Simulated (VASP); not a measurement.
```
SrSe
1.0
    0.00000     3.13482     3.13482
    3.13482     0.00000     3.13482
    3.13482     3.13482     0.00000
Sr Se
1 1
Direct
  0.00000   0.00000   0.00000
  0.50000   0.50000   0.50000
```

All values below come from SCAN meta-GGA, VASP's PBE PAW potentials (set 64) (plane waves; VASP). Run with 520 eV cut-off, 8×8×8 Γ-centred mesh, tetrahedra with Blöchl corrections, potentials Sr_sv Se.

Problem. Give the energies of bands 6 to 11 at the high-symmetry points, in eV from the valence-band maximum.

Solution. 
```csv
band,Γ,X,U,L,W
6,0.00,-1.68,-1.52,-2.61,-1.36
7,0.00,-0.58,-1.51,-1.07,-1.32
8,0.00,-0.58,-0.85,-1.07,-1.32
9,3.64,2.64,3.89,5.22,5.06
10,4.51,6.00,6.83,6.56,5.06
11,4.51,6.50,7.08,6.96,6.58
```

The gap is indirect, 2.64 eV, from the valence maximum at Γ to the conduction minimum at X.

The compound is SrSe in the rock salt structure. It was relaxed first.
